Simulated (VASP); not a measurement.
Given:

```
Mg
1.0
    1.59269    -2.75862     0.00000
    1.59269     2.75862     0.00000
    0.00000     0.00000     5.09946
Mg
2
Direct
  0.33333   0.66667   0.25000
  0.66667   0.33333   0.75000
```

All values below come from r2SCAN meta-GGA, VASP's PBE PAW potentials (set 64) (plane waves; VASP). Run with 480 eV cut-off, 12×12×8 Γ-centred mesh, first-order Methfessel-Paxton smearing of 0.10 eV, potentials Mg.

Each row applies one change to this cell, which was relaxed at other settings and keeps the small stress of the first row; at a fixed cut-off the stress holds a Pulay part, so it need not integrate to ΔE exactly. Stress is in GPa, positive when the cell is compressed.

| change | ΔE (meV/atom) | σxx | σyy | σzz | largest shear component, with its sign (GPa) | largest force (eV/Å) |
|---|---|---|---|---|---|---|
| none | 0.0 | 0.06 | 0.06 | -0.21 | 0.00 | 0.000 |
| atom 1 (Mg) moved by 0.200 Å along x | … | … | … | … | … | … |
| atom 2 (Mg) moved by 0.075 Å along y | 1.3 | -0.23 | 0.33 | -0.15 | 0.00 | 0.069 |
| uniaxial strain of +0.5 % along y | 0.1 | 0.01 | -0.36 | -0.33 | 0.00 | 0.005 |
| biaxial strain of +3.0 % in the xz plane | 11.5 | -2.40 | -1.31 | -2.74 | 0.00 | 0.027 |
| uniaxial strain of +2.0 % along x | … | … | … | … | … | … |
| isotropic strain of -0.5 % | 0.6 | 0.68 | 0.68 | 0.41 | 0.00 | 0.000 |
| uniaxial strain of -1.0 % along z | 0.2 | 0.31 | 0.31 | 0.53 | 0.00 | 0.000 |

Problem. Fill in the missing entries.

Solution. 
- atom 1 (Mg) moved by 0.200 Å along x, ΔE (meV/atom): 8.5
- atom 1 (Mg) moved by 0.200 Å along x, σxx: -0.08
- atom 1 (Mg) moved by 0.200 Å along x, σyy: 0.08
- atom 1 (Mg) moved by 0.200 Å along x, σzz: 0.18
- atom 1 (Mg) moved by 0.200 Å along x, largest shear component, with its sign (GPa): 0.77
- atom 1 (Mg) moved by 0.200 Å along x, largest force (eV/Å): 0.172
- uniaxial strain of +2.0 % along x, ΔE (meV/atom): 2.1
- uniaxial strain of +2.0 % along x, σxx: -1.51
- uniaxial strain of +2.0 % along x, σyy: -0.27
- uniaxial strain of +2.0 % along x, σzz: -0.56
- uniaxial strain of +2.0 % along x, largest shear component, with its sign (GPa): 0.00
- uniaxial strain of +2.0 % along x, largest force (eV/Å): 0.021

Failed runs are left out, and for metals the shear rows, which the mesh's noise covers.

The compound is Mg in the hcp structure.
